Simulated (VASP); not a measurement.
Mo2Cl9 (a cell with a defect): single point with PBE

The system is Mo2Cl9 (a cell with a defect).

```
CELL_PARAMETERS angstrom
3.77080 -0.72941 5.52718
-2.62423 8.24858 0.02973
-2.78937 -0.91081 5.48196
ATOMIC_POSITIONS crystal
Mo 0.70560 0.70737 0.87043
Mo 0.26630 0.28347 0.09416
Cl 0.28341 0.54657 0.28434
Cl 0.67667 0.43574 0.81029
Cl 0.89066 0.64014 0.11532
Cl 0.10723 0.38009 0.87666
Cl 0.46295 0.72444 0.71899
Cl 0.48389 0.26349 0.32764
Cl 0.94329 0.15433 0.45943
Cl 0.66263 0.92861 0.07357
Cl 0.33605 0.05888 0.93528
```

The cell was built by a generator and needn't be a form met in nature.

* Program: VASP 6.6.1
* Task: single point
* Functional: PBE
* Potentials or basis: VASP PAW PBE potentials, release 64 (Mo_sv, Cl)
* Cutoff: 520 eV
* k mesh: 3 × 2 × 3
* Occupations: methfessel-paxton, width 0.15 eV
* Spin: no spin polarisation

| Item | Value |
| --- | --- |
| Pressure | -1.2 GPa |
| Largest force | 3.352 eV/Å |
| Band gap on the k mesh | none (metal or under the smearing width) |

Forces in eV/Å, atoms in the order of the input:
```
Mo  -3.018 -1.108  0.948
Mo  -0.328  0.178  0.526
Cl   1.280  0.650 -0.391
Cl   0.862  0.353 -0.399
Cl  -0.050  1.155 -1.473
Cl   0.388 -1.448  1.654
Cl   0.771  0.285  0.780
Cl  -0.075 -0.229 -1.018
Cl  -0.283 -0.064 -0.299
Cl   0.620 -0.103  0.052
Cl  -0.165  0.331 -0.380
```

Stress tensor (GPa, compression positive):
```
 0.44 -0.32 -0.25
-0.32  0.77  2.04
-0.25  2.04 -4.78
```

Levels at points of the mesh, in eV from the Fermi level:
| k point | band 41 | band 42 | band 43 | band 44 | band 45 | band 46 | band 47 | band 48 | band 49 | band 50 |
| --- | --- | --- | --- | --- | --- | --- | --- | --- | --- | --- |
| (0.00, 0.00, 0.00) | -1.58 | -1.45 | -1.16 | -1.09 | -0.17 | -0.09 | -0.05 | 0.22 | 0.40 | 0.51 |
| (0.00, 0.50, 0.00) | -1.58 | -1.51 | -1.27 | -1.10 | -0.12 | -0.11 | 0.05 | 0.15 | 0.44 | 0.49 |

Run time: 5 min on 1 thread of Intel(R) Xeon(R) Platinum 8375C CPU @ 2.90GHz (Ice Lake) (shared host), peak memory 0.44 GiB.

Caveat: the k mesh is coarse (spacing up to 0.39 Å⁻¹), so the values aren't converged; an odd number of electrons without spin polarisation forces a metal; a magnetic or distorted state may lie lower.
